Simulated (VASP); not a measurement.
# Cu5C2 in VASP: notebook

One slab, Cu5C2, is run at these levels: vdW-DF, vdW-DF2; tasks: single point.

Program: VASP 6.6.1. These are calculated values, not measurements. Logs are shortened: lines on timing, memory, paths and dates and some standing lists are left out, and cuts for length are marked.

### Step 1. Starting point

The cell holds a slab with vacuum, 7 atoms: a = 2.556 Å, b = 2.556 Å, c = 24.748 Å, α = 90.00°, β = 90.00°, γ = 120.00°.

The cell was built by a generator and needn't be a form met in nature.

### Step 2. Single point, vdW-DF

INCAR reads:

```
SYSTEM = Cu5C2
AGGAC    = 0.0          
ALGO     = Normal         ! electronic algorithm
EDIFF    = 1E-7           ! SCF threshold, eV
ENCUT    = 520            ! plane-wave cutoff, eV
GGA      = RE             ! functional
ISIF     = 2              ! what is computed and relaxed
ISMEAR   = -1             ! smearing method
LASPH    = .True.         ! aspherical terms in the spheres
LCHARG   = .True.         ! write CHGCAR
LELF     = .True.         ! ELF
LREAL    = .False.        ! projectors in reciprocal space
LUSE_VDW = .True.       
LVACPOTAV= .True.       
LVHAR    = .True.       
LWAVE    = .False.        ! write WAVECAR
NBANDS   = 40             ! bands
NELM     = 80             ! most SCF steps
PREC     = Accurate       ! precision mode
SIGMA    = 0.05           ! smearing width, eV
```

KPOINTS reads:

```
k-points
0
Gamma
  12 12 1
  0 0 0
```

POSCAR reads:

```
Cu5C2
1.0
    2.5560000000      0.0000000000      0.0000000000
   -1.2780000000      2.2135609321      0.0000000000
    0.0000000000      0.0000000000     24.7480000000
Cu C
5 2
Direct
    0.0000000000      0.0000000000      0.2626474867
    0.3333333333      0.6666666667      0.3469775335
    0.6666666667      0.3333333333      0.4313075804
    0.0000000000      0.0000000000      0.5156376273
    0.3333333333      0.6666666667      0.5999676742
    0.3333333333      0.6666666667      0.7373525133
    0.6666666667      0.3333333333      0.7373525133
```

Potentials or basis: VASP PAW PBE potentials, release 64 (Cu, C).

Started as:

```bash
> cat potpaw_PBE.64/Cu/POTCAR potpaw_PBE.64/C/POTCAR > POTCAR
> mpirun -np 1 vasp_std > vasp.out
```

OUTCAR:

```text
SYSTEM = Cu5C2
   EDIFF = 1E-7
   ENCUT = 520
   GGA = RE
   ISIF = 2
   ISMEAR = -1
   LASPH = .True.
   LREAL = .False.
   NELM = 80
   PREC = Accurate

 ion  position               nearest neighbor table
   1  0.000  0.000  0.263-   2 2.56   2 2.56   2 2.56
   2  0.333  0.667  0.347-   1 2.56   1 2.56   1 2.56   3 2.56   3 2.56   3 2.56
   3  0.667  0.333  0.431-   2 2.56   4 2.56   2 2.56   4 2.56   4 2.56   2 2.56
   4  0.000  0.000  0.516-   3 2.56   5 2.56   3 2.56   5 2.56   3 2.56   5 2.56
   5  0.333  0.667  0.600-   4 2.56   4 2.56   4 2.56
   6  0.333  0.667  0.737-   7 1.48   7 1.48   7 1.48
   7  0.667  0.333  0.737-   6 1.48   6 1.48   6 1.48

  LATTYP: Found a hexagonal cell.
 ALAT       =     2.5560000000
 C/A-ratio  =     9.6823161189

  Lattice vectors:

 A1 = (   2.5560000000,   0.0000000000,   0.0000000000)
 A2 = (  -1.2780000000,   2.2135609321,   0.0000000000)
 A3 = (   0.0000000000,   0.0000000000,  24.7480000000)

Analysis of symmetry for initial positions (statically):
=====================================================================
 Subroutine PRICEL returns:
 Original cell was already a primitive cell.

 Routine SETGRP: Setting up the symmetry group for a
 hexagonal supercell.

 Subroutine GETGRP returns: Found  6 space group operations
 (whereof  6 operations were pure point group operations)
 out of a pool of 24 trial point group operations.

The static configuration has the point symmetry C_3v.

Analysis of symmetry for dynamics (positions and initial velocities):
=====================================================================
 Subroutine PRICEL returns:
 Original cell was already a primitive cell.

 Routine SETGRP: Setting up the symmetry group for a
 hexagonal supercell.

 Subroutine GETGRP returns: Found  6 space group operations
 (whereof  6 operations were pure point group operations)
 out of a pool of 24 trial point group operations.

The dynamic configuration has the point symmetry C_3v.

 Subroutine INISYM returns: Found  6 space group operations
 (whereof  6 operations are pure point group operations),
 and found     1 'primitive' translations

----------------------------------------------------------------------------------------

                                     Primitive cell

  volume of cell :     140.0208

  direct lattice vectors                    reciprocal lattice vectors
     2.556000000  0.000000000  0.000000000     0.391236307  0.225880387  0.000000000
    -1.278000000  2.213560932  0.000000000     0.000000000  0.451760774  0.000000000
     0.000000000  0.000000000 24.748000000     0.000000000  0.000000000  0.040407306

  length of vectors
     2.556000000  2.556000000 24.748000000     0.451760774  0.451760774  0.040407306

  position of ions in fractional coordinates (direct lattice)
     0.000000000  0.000000000  0.262647487
     0.333333333  0.666666667  0.346977534
     0.666666667  0.333333333  0.431307580
     0.000000000  0.000000000  0.515637627
     0.333333333  0.666666667  0.599967674
     0.333333333  0.666666667  0.737352513
     0.666666667  0.333333333  0.737352513

  ion indices of the primitive-cell ions
   primitive index   ion index
                 1           1
                 2           2
                 3           3
                 4           4
                 5           5
                 6           6
                 7           7

----------------------------------------------------------------------------------------

 KPOINTS: k-points

Automatic generation of k-mesh.
 Grid dimensions read from file:
 generate k-points for:   12   12    1

 Generating k-lattice:

  Cartesian coordinates                     Fractional coordinates (reciprocal lattice)
     0.032603026  0.018823366  0.000000000     0.083333333  0.000000000  0.000000000
     0.000000000  0.037646731  0.000000000     0.000000000  0.083333333  0.000000000
     0.000000000  0.000000000  0.040407306     0.000000000  0.000000000  1.000000000

  Length of vectors
     0.037646731  0.037646731  0.040407306

  Shift w.r.t. Gamma in fractional coordinates (k-lattice)
     0.000000000  0.000000000  0.000000000

 Subroutine IBZKPT returns following result:
 ===========================================

 Found     19 irreducible k-points:

 Following reciprocal coordinates:
            Coordinates               Weight
  0.000000  0.000000  0.000000      1.000000
  0.083333 -0.000000  0.000000      6.000000
  0.166667 -0.000000  0.000000      6.000000
  0.250000 -0.000000  0.000000      6.000000
  0.333333  0.000000  0.000000      6.000000
  0.416667  0.000000  0.000000      6.000000
[... 11 lines left out ...]
  0.333333  0.250000  0.000000     12.000000
  0.333333  0.333333  0.000000      2.000000
   k-points           NKPTS =     19   k-points in BZ     NKDIM =     19   number of bands    NBANDS=     40
   number of dos      NEDOS =    301   number of ions     NIONS =      7
   total plane-waves  NPLWV =  76800
   dimension x,y,z NGX =    20 NGY =   20 NGZ =  192
   dimension x,y,z NGXF=    40 NGYF=   40 NGZF=  384
   ions per type =               5   2
   NGX,Y,Z   is equivalent  to a cutoff of  13.01, 13.01, 12.90 a.u.
   NGXF,Y,Z  is equivalent  to a cutoff of  26.02, 26.02, 25.80 a.u.
 SYSTEM =  Cu5C2
   PREC   = accura    normal or accurate (medium, high low for compatibility)
   ISTART =      0    job   : 0-new  1-cont  2-samecut
   ICHARG =      2    charge: 1-file 2-atom 10-const
   ISPIN  =      1    spin polarized calculation?
   LNONCOLLINEAR =      F non collinear calculations
   LSORBIT =      F    spin-orbit coupling
   LASPH  =      T    aspherical Exc in radial PAW
   ENCUT  =  520.0 eV  38.22 Ry    6.18 a.u.   4.75  4.75 46.01*2*pi/ulx,y,z
   NELM   =     80;   NELMIN=  2; NELMDL= -5     # of ELM steps
   EDIFF  = 0.1E-06   stopping-criterion for ELM
   LREAL  =      F    real-space projection
   EDIFFG = 0.1E-05   stopping-criterion for IOM
   NSW    =      0    number of steps for IOM
   IBRION =     -1    ionic relax: 0-MD 1-quasi-New 2-CG
   NFREE  =      0    steps in history (QN), initial steepest desc. (CG)
   ISIF   =      2    stress and relaxation
   ISYM   =      2    0-nonsym 1-usesym 2-fastsym
   POTIM  = 0.5000    time-step for ionic-motion
   TEBEG  =    0.0;   TEEND  =   0.0 temperature during run
   PSTRESS=    0.0 pullay stress
   NELECT =      63.0000    total number of electrons
   NUPDOWN=      -1.0000    fix difference up-down
   EMIN   =  10.00;   EMAX   =-10.00  energy-range for DOS
   EFERMI =   0.00;   METHOD = LEGACY
   ISMEAR =    -1;   SIGMA  =   0.05  broadening in eV -4-tet -1-fermi 0-gaus
   EFERMI_NEDOS =   21; number of points for ismear=-14 and -15
   IALGO  =     38    algorithm
   IMIX   =      4    mixing-type and parameters
     AMIX     =   0.40;   BMIX     =  1.00
     AMIX_MAG =   1.60;   BMIX_MAG =  1.00
  volume/ion in A,a.u.               =      20.00       134.99
  Fermi-wavevector in a.u.,A,eV,Ry     =   1.254462  2.370590 21.411149  1.573675
  Thomas-Fermi vector in A             =   2.388266
   LORBIT       =      0    0 simple, 1 ext, 2 COOP (PROOUT), +10 PAW based schemes
   GGA     = RE    functional components
   LHFCALC =     F    Hartree Fock is set to
   AEXX    =    0.0000 exact exchange contribution
   IVDW_NL    =     1    kernel type
   BPARAM     = 6.3000
   IVDW    =     0    specifies the selected vdW correction
   LEPSILON=     F    determine dielectric tensor
   LRPA    =     F    only Hartree local field effects (RPA)
 non-spin polarized calculation
  energy-cutoff  :      520.00
  volume of cell :      140.02
 maximum number of plane-waves:      3801
 NGX is ok and might be reduce to    20
   NGX =  9   NGY =  9   NGZ = 93

 number of electron      63.0000006 magnetization

 Free energy of the ion-electron system (eV)
  ---------------------------------------------------
  ext. energy  EPLUGINS =         0.00000000
  ---------------------------------------------------
  free energy    TOTEN  =       -14.43746617 eV

  energy without entropy =      -14.41977907  energy(sigma->0) =      -14.42862262

 E-fermi :   1.7218     XC(G=0):  -7.5708

 val. band max:        1.6902706194   @ k =   0.4167   0.0000   0.0000
 cond. band min:       1.7460855977   @ k =   0.2500   0.0833   0.0000
 fundamental gap:      0.0558149783
 Fermi energy:         1.7218486534

 k-point     1 :       0.0000    0.0000    0.0000
  band No.  band energies     occupation
      1     -16.9869      2.00000
      2      -7.1916      2.00000
      3      -6.3606      2.00000
      4      -5.3982      2.00000
      5      -4.9251      2.00000
      6      -3.7941      2.00000
[... 32 lines left out ...]
     39       7.9155      0.00000
     40       8.7356      0.00000

 k-point     2 :       0.0833   -0.0000    0.0000
  band No.  band energies     occupation
      1     -16.8339      2.00000
      2      -6.9689      2.00000
      3      -6.1445      2.00000
      4      -5.2123      2.00000
      5      -4.7283      2.00000
      6      -3.6129      2.00000
[... 32 lines left out ...]
     39       8.1062      0.00000
     40       8.9215      0.00000

 k-point     3 :       0.1667   -0.0000    0.0000
  band No.  band energies     occupation
      1     -16.3766      2.00000
      2      -6.3182      2.00000
      3      -5.5201      2.00000
      4      -4.6674      2.00000
      5      -4.1741      2.00000
      6      -3.6569      2.00000
[... 638 lines left out ...]
  band No.  band energies     occupation
      1     -11.7464      2.00000
      2      -9.9378      2.00000
      3      -7.3597      2.00000
      4      -2.4875      2.00000
      5      -2.4728      2.00000
      6      -2.3080      2.00000
[... 32 lines left out ...]
     39       8.4374      0.00000
     40       8.9001      0.00000

 k-point    19 :       0.3333    0.3333    0.0000
  band No.  band energies     occupation
      1     -10.6514      2.00000
      2     -10.6510      2.00000
      3      -8.0423      2.00000
      4      -2.2669      2.00000
      5      -2.2167      2.00000
      6      -2.2135      2.00000
[... 32 lines left out ...]
     39       7.7547      0.00000
     40       8.4209      0.00000

------------------------ aborting loop because EDIFF is reached ----------------------------------------

  FORCE on cell =-STRESS in cart. coord.  units (eV):
  Direction    XX          YY          ZZ          XY          YZ          ZX
  --------------------------------------------------------------------------------------
  -------------------------------------------------------------------------------------
  Total       -1.1808293     -1.1808293      2.3788650      0.0000000      0.0000000      0.0000000
  in kB      -13.5115528    -13.5115528     27.2199891      0.0000000      0.0000000      0.0000000
  external PRESSURE =       0.0656278 kB  Pullay stress =       0.0000000 kB

 VOLUME and BASIS-vectors are now :
 -----------------------------------------------------------------------------
  energy-cutoff  :      520.00
  volume of cell :      140.02
      direct lattice vectors                 reciprocal lattice vectors
     2.556000000  0.000000000  0.000000000     0.391236307  0.225880387  0.000000000
    -1.278000000  2.213560932  0.000000000     0.000000000  0.451760774  0.000000000
     0.000000000  0.000000000 24.748000000     0.000000000  0.000000000  0.040407306

 POSITION                                       TOTAL-FORCE (eV/Angst)
 -----------------------------------------------------------------------------------
      0.00000      0.00000      6.50000        -0.000000      0.000000     -0.295353
     -0.00000      1.47571      8.58700         0.000000      0.000000      0.036500
      1.27800      0.73785     10.67400         0.000000     -0.000000      0.005331
      0.00000      0.00000     12.76100        -0.000000      0.000000     -0.024851
     -0.00000      1.47571     14.84800        -0.000000      0.000000      0.230443
     -0.00000      1.47571     18.24800        -0.000000      0.000000      0.011011
      1.27800      0.73785     18.24800        -0.000000      0.000000      0.036919
 -----------------------------------------------------------------------------------
    total drift:                                0.000002     -0.000001     -0.002228

  FREE ENERGIE OF THE ION-ELECTRON SYSTEM (eV)
  ---------------------------------------------------
  free  energy   TOTEN  =       -14.4374661667 eV

  energy  without entropy=      -14.4197790735  energy(sigma->0) =      -14.42862262

Total vdW correction in eV:     12.1091275
```

Run time: 9.3 min. Hardware: 1 thread of Intel Xeon Platinum 8259CL at 2.50GHz (Skylake/Cascade Lake), shared host; peak memory 0.68 GiB.

Results:

```
Free energy            : -14.4375 eV
Largest force          : 0.295 eV/Å
Band gap on the k mesh : none (metal or under the smearing width)
```

Forces on the atoms (eV/Å):
```
Cu   0.000  0.000 -0.295
Cu   0.000  0.000  0.036
Cu   0.000  0.000  0.005
Cu   0.000  0.000 -0.025
Cu   0.000  0.000  0.230
C    0.000  0.000  0.011
C    0.000  0.000  0.037
```

Levels at points of the mesh, in eV from the Fermi level:
| k point | band 30 | band 31 | band 32 | band 33 | band 34 | band 35 |
| --- | --- | --- | --- | --- | --- | --- |
| (0.00, 0.00, 0.00) | -1.76 | -1.76 | -1.66 | -1.66 | -0.90 | -0.11 |
| (0.50, 0.00, 0.00) | -0.25 | 0.55 | 1.10 | 1.39 | 1.61 | 1.79 |

Caveat: the PAW data sets were made with another functional, which shifts forces and pressure a little.

### Step 3. Single point, vdW-DF2

INCAR: that of step 2 with these lines changed.

```diff
@@ -5,3 +5,3 @@
 ENCUT    = 520            ! plane-wave cutoff, eV
-GGA      = RE             ! functional
+GGA      = ML             ! functional
 ISIF     = 2              ! what is computed and relaxed
@@ -20 +20,2 @@
 SIGMA    = 0.05           ! smearing width, eV
+ZAB_VDW  = -1.8867
```

KPOINTS is that of step 2.

POSCAR is that of step 2.

Potentials or basis: VASP PAW PBE potentials, release 64 (Cu, C).

Started as:

```bash
> cat potpaw_PBE.64/Cu/POTCAR potpaw_PBE.64/C/POTCAR > POTCAR
> mpirun -np 1 vasp_std > vasp.out
```

OUTCAR:

```text
SYSTEM = Cu5C2
   EDIFF = 1E-7
   ENCUT = 520
   GGA = ML
   ISIF = 2
   ISMEAR = -1
   LASPH = .True.
   LREAL = .False.
   NELM = 80
   PREC = Accurate

 ion  position               nearest neighbor table
   1  0.000  0.000  0.263-   2 2.56   2 2.56   2 2.56
   2  0.333  0.667  0.347-   1 2.56   1 2.56   1 2.56   3 2.56   3 2.56   3 2.56
   3  0.667  0.333  0.431-   2 2.56   4 2.56   2 2.56   4 2.56   4 2.56   2 2.56
   4  0.000  0.000  0.516-   3 2.56   5 2.56   3 2.56   5 2.56   3 2.56   5 2.56
   5  0.333  0.667  0.600-   4 2.56   4 2.56   4 2.56
   6  0.333  0.667  0.737-   7 1.48   7 1.48   7 1.48
   7  0.667  0.333  0.737-   6 1.48   6 1.48   6 1.48

  LATTYP: Found a hexagonal cell.
 ALAT       =     2.5560000000
 C/A-ratio  =     9.6823161189

  Lattice vectors:

 A1 = (   2.5560000000,   0.0000000000,   0.0000000000)
 A2 = (  -1.2780000000,   2.2135609321,   0.0000000000)
 A3 = (   0.0000000000,   0.0000000000,  24.7480000000)

Analysis of symmetry for initial positions (statically):
=====================================================================
[... 183 lines left out ...]
 fundamental gap:      0.0552203461
 Fermi energy:         1.6260409705

 k-point     1 :       0.0000    0.0000    0.0000
  band No.  band energies     occupation
      1     -16.9194      2.00000
      2      -7.2634      2.00000
      3      -6.4293      2.00000
      4      -5.4535      2.00000
      5      -4.9900      2.00000
      6      -3.8819      2.00000
[... 806 lines left out ...]
     39       7.6836      0.00000
     40       8.3879      0.00000

------------------------ aborting loop because EDIFF is reached ----------------------------------------

  FORCE on cell =-STRESS in cart. coord.  units (eV):
  Direction    XX          YY          ZZ          XY          YZ          ZX
  --------------------------------------------------------------------------------------
  -------------------------------------------------------------------------------------
  Total        0.3316298      0.3316298      3.9388862      0.0000000      0.0000000      0.0000000
  in kB        3.7946502      3.7946502     45.0704177      0.0000000      0.0000000      0.0000000
  external PRESSURE =      17.5532393 kB  Pullay stress =       0.0000000 kB

 VOLUME and BASIS-vectors are now :
 -----------------------------------------------------------------------------
  energy-cutoff  :      520.00
  volume of cell :      140.02
      direct lattice vectors                 reciprocal lattice vectors
     2.556000000  0.000000000  0.000000000     0.391236307  0.225880387  0.000000000
    -1.278000000  2.213560932  0.000000000     0.000000000  0.451760774  0.000000000
     0.000000000  0.000000000 24.748000000     0.000000000  0.000000000  0.040407306

 POSITION                                       TOTAL-FORCE (eV/Angst)
 -----------------------------------------------------------------------------------
      0.00000      0.00000      6.50000         0.000000     -0.000000     -0.475769
     -0.00000      1.47571      8.58700        -0.000000     -0.000000      0.046036
      1.27800      0.73785     10.67400        -0.000000      0.000000      0.007448
      0.00000      0.00000     12.76100         0.000000     -0.000000     -0.040931
     -0.00000      1.47571     14.84800         0.000000      0.000000      0.400981
     -0.00000      1.47571     18.24800         0.000000     -0.000000      0.012355
      1.27800      0.73785     18.24800         0.000000     -0.000000      0.049880
 -----------------------------------------------------------------------------------
    total drift:                                0.000002     -0.000001      0.001286

  FREE ENERGIE OF THE ION-ELECTRON SYSTEM (eV)
  ---------------------------------------------------
  free  energy   TOTEN  =       -16.0785363023 eV

  energy  without entropy=      -16.0597233450  energy(sigma->0) =      -16.06912982

Total vdW correction in eV:     11.2000257
```

stdout:

```text
POSCAR found type information on POSCAR CuC
 POSCAR found :  2 types and       7 ions
 scaLAPACK will be used
 -----------------------------------------------------------------------------
|                                                                             |
|                                                                             |
|     You have switched on vdW-DFT.                                           |
[... 16 lines left out ...]
 -----------------------------------------------------------------------------

 LDA part: xc-table for (Slater+PW92), standard interpolation
 POSCAR, INCAR and KPOINTS ok, starting setup
 FFT: planning ... GRIDC
 FFT: planning ... GRID_SOFT
 FFT: planning ... GRID
 WAVECAR not read
 entering main loop
```

Run time: 8.7 min. Hardware: 1 thread of Intel Xeon Platinum 8259CL at 2.50GHz (Skylake/Cascade Lake), shared host; peak memory 0.69 GiB.

What came out:

* Free energy: -16.0785 eV
* Largest force: 0.476 eV/Å
* Band gap on the k mesh: none (metal or under the smearing width)

Forces on the atoms (eV/Å):
```
Cu   0.000  0.000 -0.476
Cu   0.000  0.000  0.046
Cu   0.000  0.000  0.007
Cu   0.000  0.000 -0.041
Cu   0.000  0.000  0.401
C    0.000  0.000  0.012
C    0.000  0.000  0.050
```

Caveat: the PAW data sets were made with another functional, which shifts forces and pressure a little.
